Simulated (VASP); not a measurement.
OSZICAR of a VASP run on C (diamond):

File OSZICAR:
```
...
DAV:   4    -0.209271111406E+02   -0.26571E-03   -0.26571E-03  1608   0.553E-01
DAV:   5    -0.209271112389E+02   -0.98379E-07   -0.98379E-07  1248   0.789E-03    0.546E+00
DAV:   6    -0.203851123128E+02    0.54200E+00   -0.44012E-01  1192   0.507E+00    0.318E+00
DAV:   7    -0.201946565163E+02    0.19046E+00   -0.49118E-01  1408   0.533E+00    0.687E-01
DAV:   8    -0.201938255833E+02    0.83093E-03   -0.22255E-03  1192   0.554E-01    0.270E-02
DAV:   9    -0.201938253588E+02    0.22445E-06   -0.10590E-05  1400   0.371E-02    0.239E-02
DAV:  10    -0.201938265267E+02   -0.11678E-05   -0.55489E-07  1320   0.853E-03    0.324E-03
DAV:  11    -0.201938264983E+02    0.28357E-07   -0.21702E-08  1416   0.137E-03    0.320E-04
DAV:  12    -0.201938264917E+02    0.66029E-08   -0.25466E-10   608   0.192E-04
   1 F= -.20193826E+02 E0= -.20193826E+02  d E =-.149712E-32
 Linear response reoptimize wavefunctions
DAV:   1    -0.201938264906E+02    0.10918E-08   -0.14116E-11   752   0.380E-05
DAV:   2    -0.201938264906E+02   -0.56843E-13   -0.16319E-13   576   0.745E-06
 Linear response G [H, r] |phi>, progress :
  Direction:   1
       N       E                     dE             d eps       ncg     rms
RMM:   1    -0.334082835987E+02   -0.33408E+02   -0.11413E+01  2633   0.549E+01
RMM:   2    -0.323556308507E+02    0.10527E+01   -0.13622E+00  1808   0.116E+01
RMM:   3    -0.323663199090E+02   -0.10689E-01   -0.10073E-02  1897   0.922E-01
RMM:   4    -0.323663626464E+02   -0.42737E-04   -0.12356E-04  1956   0.107E-01
RMM:   5    -0.323663660231E+02   -0.33767E-05   -0.20155E-06  1949   0.130E-02
RMM:   6    -0.323663661963E+02   -0.17320E-06   -0.61739E-08  1973   0.177E-03
RMM:   7    -0.323663662031E+02   -0.67902E-08   -0.27530E-07  1626   0.268E-04
RMM:   8    -0.323663662066E+02   -0.35040E-08    0.36178E-08  1279   0.551E-05
 Linear response G [H, r] |phi>, progress :
  Direction:   2
       N       E                     dE             d eps       ncg     rms
RMM:   1    -0.363396886470E+02   -0.36340E+02   -0.59596E+01  2609   0.527E+01
RMM:   2    -0.329250042615E+02    0.34147E+01   -0.90534E-01  1818   0.996E+00
RMM:   3    -0.329325331759E+02   -0.75289E-02   -0.67882E-03  1956   0.780E-01
RMM:   4    -0.329326208458E+02   -0.87670E-04   -0.77428E-05  1993   0.912E-02
RMM:   5    -0.329326231755E+02   -0.23297E-05   -0.14679E-06  1991   0.103E-02
RMM:   6    -0.329326232732E+02   -0.97637E-07   -0.30652E-08  2033   0.137E-03
RMM:   7    -0.329326232773E+02   -0.41563E-08   -0.11077E-07  1604   0.190E-04
RMM:   8    -0.329326232730E+02    0.43237E-08   -0.90563E-10  1269   0.481E-05
 Linear response G [H, r] |phi>, progress :
  Direction:   3
       N       E                     dE             d eps       ncg     rms
RMM:   1    -0.211663330373E+02   -0.21166E+02    0.59324E+01  2551   0.511E+01
RMM:   2    -0.224021883563E+02   -0.12359E+01   -0.12256E+00  1792   0.105E+01
RMM:   3    -0.224035665320E+02   -0.13782E-02   -0.22299E-02  1857   0.855E-01
RMM:   4    -0.224025385791E+02    0.10280E-02   -0.45556E-04  1945   0.113E-01
RMM:   5    -0.224025205315E+02    0.18048E-04   -0.27183E-05  1879   0.168E-02
RMM:   6    -0.224025190535E+02    0.14779E-05   -0.80535E-07  1840   0.265E-03
RMM:   7    -0.224025190072E+02    0.46371E-07   -0.17097E-06  1464   0.521E-04
RMM:   8    -0.224025190921E+02   -0.84921E-07   -0.16330E-05  1197   0.101E-04
RMM:   9    -0.224025191155E+02   -0.23440E-07   -0.95818E-06  1060   0.493E-05
RMM:  10    -0.224025191325E+02   -0.17017E-07    0.41299E-06   907   0.379E-05
RMM:  11    -0.224025191341E+02   -0.15342E-08    0.35781E-06   669   0.364E-05
RMM:  12    -0.224025191335E+02    0.58444E-09    0.00000E+00   434   0.361E-05
 Linear response to external field (no local field effect), progress :
  Direction:   1
       N       E                     dE             d eps       ncg     rms          rms(c)
RMM:   1    -0.191760806964E+00   -0.19176E+00   -0.71520E-01  2336   0.291E+00
RMM:   2    -0.196860936936E+00   -0.51001E-02   -0.17398E-03  1806   0.388E-01
RMM:   3    -0.196875980788E+00   -0.15044E-04   -0.13244E-05  1825   0.266E-02
RMM:   4    -0.196876105861E+00   -0.12507E-06   -0.12082E-07  1839   0.300E-03
RMM:   5    -0.196876106872E+00   -0.10112E-08   -0.12262E-09  1542   0.258E-04
 Linear response to external field (no local field effect), progress :
  Direction:   2
       N       E                     dE             d eps       ncg     rms          rms(c)
RMM:   1    -0.189267591321E+00   -0.18927E+00   -0.69038E-01  2338   0.294E+00
RMM:   2    -0.194249330114E+00   -0.49817E-02   -0.16434E-03  1814   0.389E-01
RMM:   3    -0.194262343095E+00   -0.13013E-04   -0.12220E-05  1834   0.257E-02
RMM:   4    -0.194262454580E+00   -0.11149E-06   -0.10288E-07  1819   0.280E-03
RMM:   5    -0.194262455377E+00   -0.79626E-09   -0.10453E-09  1520   0.236E-04
 Linear response to external field (no local field effect), progress :
  Direction:   3
       N       E                     dE             d eps       ncg     rms          rms(c)
RMM:   1    -0.956742682635E-01   -0.95674E-01   -0.34618E-01  2338   0.218E+00
RMM:   2    -0.984334480075E-01   -0.27592E-02   -0.81571E-04  1797   0.269E-01
RMM:   3    -0.984411911053E-01   -0.77431E-05   -0.74961E-06  1816   0.188E-02
RMM:   4    -0.984412767413E-01   -0.85636E-07   -0.74755E-08  1868   0.218E-03
RMM:   5    -0.984412775191E-01   -0.77778E-09   -0.10707E-09  1427   0.203E-04
 Linear response to external field, progress :
  Direction:   1
       N       E                     dE             d eps       ncg     rms          rms(c)
RMM:   1    -0.158906719720E+00   -0.15891E+00   -0.58398E-01  5302   0.268E+00
RMM:   2    -0.163181326391E+00   -0.42746E-02   -0.13964E-03  4099   0.348E-01    0.735E-01
RMM:   3    -0.160756523745E+00    0.24248E-02   -0.88992E-04  4074   0.276E-01    0.428E-01
RMM:   4    -0.166437451293E+00   -0.56809E-02   -0.13160E-03  4073   0.339E-01    0.315E-02
RMM:   5    -0.166829989735E+00   -0.39254E-03   -0.14562E-05  4153   0.355E-02    0.314E-03
RMM:   6    -0.166849261078E+00   -0.19271E-04   -0.10952E-07  4314   0.320E-03    0.154E-03
RMM:   7    -0.166852022589E+00   -0.27615E-05   -0.11038E-08  4294   0.112E-03    0.162E-04
RMM:   8    -0.166853051668E+00   -0.10291E-05   -0.31654E-10  3701   0.160E-04    0.319E-05
RMM:   9    -0.166852958290E+00    0.93378E-07    0.00000E+00  2079   0.322E-05    0.417E-06
 Linear response to external field, progress :
  Direction:   2
       N       E                     dE             d eps       ncg     rms          rms(c)
RMM:   1    -0.158881781037E+00   -0.15888E+00   -0.58373E-01  5316   0.268E+00
RMM:   2    -0.163181207921E+00   -0.42994E-02   -0.14022E-03  4099   0.349E-01    0.735E-01
RMM:   3    -0.160757923636E+00    0.24233E-02   -0.89037E-04  4074   0.276E-01    0.428E-01
RMM:   4    -0.166437654401E+00   -0.56797E-02   -0.13163E-03  4073   0.339E-01    0.315E-02
RMM:   5    -0.166829808115E+00   -0.39215E-03   -0.14553E-05  4154   0.355E-02    0.313E-03
RMM:   6    -0.166849278358E+00   -0.19470E-04   -0.10893E-07  4312   0.319E-03    0.154E-03
RMM:   7    -0.166852015856E+00   -0.27375E-05   -0.10995E-08  4296   0.112E-03    0.162E-04
RMM:   8    -0.166853055451E+00   -0.10396E-05   -0.31056E-10  3703   0.160E-04    0.319E-05
RMM:   9    -0.166852959179E+00    0.96272E-07    0.00000E+00  2074   0.323E-05    0.418E-06
 Linear response to external field, progress :
  Direction:   3
       N       E                     dE             d eps       ncg     rms          rms(c)
RMM:   1    -0.158914166600E+00   -0.15891E+00   -0.58405E-01  5317   0.268E+00
RMM:   2    -0.163181209361E+00   -0.42670E-02   -0.14006E-03  4099   0.348E-01    0.735E-01
RMM:   3    -0.160757984768E+00    0.24232E-02   -0.89030E-04  4074   0.276E-01    0.428E-01
RMM:   4    -0.166437696483E+00   -0.56797E-02   -0.13163E-03  4073   0.339E-01    0.315E-02
RMM:   5    -0.166829789153E+00   -0.39209E-03   -0.14557E-05  4155   0.355E-02    0.313E-03
RMM:   6    -0.166849279798E+00   -0.19491E-04   -0.10880E-07  4316   0.319E-03    0.154E-03
RMM:   7    -0.166852015302E+00   -0.27355E-05   -0.10985E-08  4290   0.111E-03    0.162E-04
RMM:   8    -0.166853055762E+00   -0.10405E-05   -0.31900E-10  3709   0.160E-04    0.319E-05
RMM:   9    -0.166852958898E+00    0.96864E-07    0.00000E+00  2083   0.323E-05    0.418E-06
```

Question: Which electronic solver shows in the log?

Answer: The ground state was solved by blocked Davidson (the DAV lines), as set by ALGO = Normal. The RMM lines belong to the linear-response steps that follow (LEPSILON = .TRUE.), and don't mean that ALGO was Fast or VeryFast.

Question: Can the final energy be trusted as converged?

Answer: Self-consistency was reached. It stopped with EDIFF = 1E-8, NELM = 100 (LDA (Ceperley-Alder, Perdew-Zunger), plane waves, VASP's LDA PAW potentials (set 64)).

The compound is C in the diamond structure. This cell is one point of a volume scan, at 1.06 of the reference volume.
